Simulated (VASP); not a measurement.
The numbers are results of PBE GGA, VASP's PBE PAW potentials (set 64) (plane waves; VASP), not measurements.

The input files of a VASP run:

### POSCAR
```
NaBi
1
    3.4052000000     0.0000000000     0.0000000000
    0.0000000000     3.4052000000     0.0000000000
    0.0000000000     0.0000000000     4.8671400000
Na Bi
1 1
Direct
  0.5000000000   0.5000000000   0.5000000000
  0.0000000000   0.0000000000   0.0000000000
```

**INCAR**
```
PREC = Accurate
ISIF = 2
SYSTEM = NaBi
LASPH = .TRUE.   # aspherical one-centre terms
NELM = 100
SIGMA = 0.1
EDIFF = 1E-6   # SCF stop (eV)
ENCUT = 400   # plane-wave cut-off (eV)
ISMEAR = 1   # Methfessel-Paxton
LCHARG = .FALSE.
ALGO = Normal   # blocked Davidson
LREAL = .FALSE.   # projection in real space or not
LMAXMIX = 4
LWAVE = .FALSE.
GGA = PE
```

KPOINTS:
```
Automatic mesh
0
Gamma
10 10 7
0 0 0
```

POTCAR, in this order: Na_pv Bi_d (PBE.64 set). Program: vasp_std.

Output

File OUTCAR:
```
 ion  position               nearest neighbor table
   1  0.500  0.500  0.500-
   2  0.000  0.000  0.000-
  LATTYP: Found a simple tetragonal cell.
 ALAT       =     3.4052000000
 C/A-ratio  =     1.4293257371
 Subroutine PRICEL returns:
 Original cell was already a primitive cell.
 Subroutine GETGRP returns: Found 16 space group operations
The static configuration has the point symmetry D_4h.
The dynamic configuration has the point symmetry D_4h.
 Subroutine INISYM returns: Found 16 space group operations
 Subroutine IBZKPT returns following result:
 Found     84 irreducible k-points:

 Following reciprocal coordinates:
            Coordinates               Weight
  0.000000  0.000000  0.000000      1.000000
  0.100000  0.000000  0.000000      4.000000
  0.200000  0.000000  0.000000      4.000000
  0.300000  0.000000  0.000000      4.000000
  0.400000  0.000000  0.000000      4.000000
  0.500000  0.000000  0.000000      2.000000
  0.100000  0.100000  0.000000      4.000000
  0.200000  0.100000  0.000000      8.000000
  0.300000  0.100000  0.000000      8.000000
  0.400000  0.100000  0.000000      8.000000
  0.500000  0.100000  0.000000      4.000000
  0.200000  0.200000  0.000000      4.000000
  0.300000  0.200000  0.000000      8.000000
  0.400000  0.200000  0.000000      8.000000
  0.500000  0.200000  0.000000      4.000000
  0.300000  0.300000  0.000000      4.000000
  0.400000  0.300000  0.000000      8.000000
  0.500000  0.300000  0.000000      4.000000
  0.400000  0.400000  0.000000      4.000000
  0.500000  0.400000  0.000000      4.000000
  0.500000  0.500000  0.000000      1.000000
  0.000000  0.000000  0.142857      2.000000
  0.100000  0.000000  0.142857      8.000000
  0.200000  0.000000  0.142857      8.000000
  0.300000  0.000000  0.142857      8.000000
  0.400000  0.000000  0.142857      8.000000
  0.500000  0.000000  0.142857      4.000000
  0.100000  0.100000  0.142857      8.000000
  0.200000  0.100000  0.142857     16.000000
  0.300000  0.100000  0.142857     16.000000
  0.400000  0.100000  0.142857     16.000000
  0.500000  0.100000  0.142857      8.000000
  0.200000  0.200000  0.142857      8.000000
  0.300000  0.200000  0.142857     16.000000
  0.400000  0.200000  0.142857     16.000000
  0.500000  0.200000  0.142857      8.000000
  0.300000  0.300000  0.142857      8.000000
  0.400000  0.300000  0.142857     16.000000
  0.500000  0.300000  0.142857      8.000000
  0.400000  0.400000  0.142857      8.000000
   k-points           NKPTS =     84   k-points in BZ     NKDIM =     84   number of bands    NBANDS=     15
   number of dos      NEDOS =    301   number of ions     NIONS =      2
   total plane-waves  NPLWV =  18432
   dimension x,y,z NGX =    24 NGY =   24 NGZ =   32
   dimension x,y,z NGXF=    48 NGYF=   48 NGZF=   64
   ions per type =               1   1
   PREC   = accura    normal or accurate (medium, high low for compatibility)
   ISTART =      0    job   : 0-new  1-cont  2-samecut
   ICHARG =      2    charge: 1-file 2-atom 10-const
   ISPIN  =      1    spin polarized calculation?
   LNONCOLLINEAR =      F non collinear calculations
   LSORBIT =      F    spin-orbit coupling
   INIWAV =      1    electr: 0-lowe 1-rand  2-diag
   ENCUT  =  400.0 eV  29.40 Ry    5.42 a.u.   5.55  5.55  7.94*2*pi/ulx,y,z
   NELM   =    100;   NELMIN=  2; NELMDL= -5     # of ELM steps
   EDIFF  = 0.1E-05   stopping-criterion for ELM
   LREAL  =      F    real-space projection
   NLSPLINE    = F    spline interpolate recip. space projectors
...
```

OSZICAR:
```
       N       E                     dE             d eps       ncg     rms          rms(c)
DAV:   1     0.172561460671E+03    0.17256E+03   -0.10812E+04  2520   0.146E+03
DAV:   2     0.463200713658E+01   -0.16793E+03   -0.16651E+03  2618   0.382E+02
DAV:   3    -0.562127702685E+01   -0.10253E+02   -0.10204E+02  3213   0.115E+02
DAV:   4    -0.583442950840E+01   -0.21315E+00   -0.21314E+00  2973   0.186E+01
DAV:   5    -0.584385173125E+01   -0.94222E-02   -0.94221E-02  3733   0.314E+00    0.919E-01
DAV:   6    -0.582158365969E+01    0.22268E-01   -0.17805E-02  3264   0.180E+00    0.537E-01
DAV:   7    -0.581033679025E+01    0.11247E-01   -0.29239E-02  2968   0.199E+00    0.141E-01
DAV:   8    -0.581052375875E+01   -0.18697E-03   -0.21353E-03  2898   0.633E-01    0.246E-02
DAV:   9    -0.581050950268E+01    0.14256E-04   -0.12306E-04  3440   0.163E-01    0.681E-03
DAV:  10    -0.581051013315E+01   -0.63047E-06   -0.55792E-06  2977   0.213E-02
   1 F= -.58105101E+01 E0= -.58105455E+01  d E =0.106210E-03
```

OUTCAR:
```
------------------------ aborting loop because EDIFF is reached ----------------------------------------
  FORCE on cell =-STRESS in cart. coord.  units (eV):
  Direction    XX          YY          ZZ          XY          YZ          ZX
  --------------------------------------------------------------------------------------
  Total        0.4465345      0.4465345      0.1177436      0.0000000      0.0000000     -0.0000000
  in kB       12.6767097     12.6767097      3.3426344      0.0000000      0.0000000     -0.0000000
  external PRESSURE =       9.5653512 kB  Pullay stress =       0.0000000 kB
  volume of cell :       56.44
      direct lattice vectors                 reciprocal lattice vectors
     3.405200000  0.000000000  0.000000000     0.293668507  0.000000000  0.000000000
     0.000000000  3.405200000  0.000000000     0.000000000  0.293668507  0.000000000
     0.000000000  0.000000000  4.867140000     0.000000000  0.000000000  0.205459469
  FREE ENERGIE OF THE ION-ELECTRON SYSTEM (eV)
  ---------------------------------------------------
  free  energy   TOTEN  =        -5.8105101332 eV

  energy  without entropy=       -5.8106163432  energy(sigma->0) =       -5.81054554
```
(Selected blocks of OUTCAR.)

The structure comes from a computed database's NaBi entry (P4/mmm); how it stands against other phases isn't given here. The cell was not relaxed at this level.
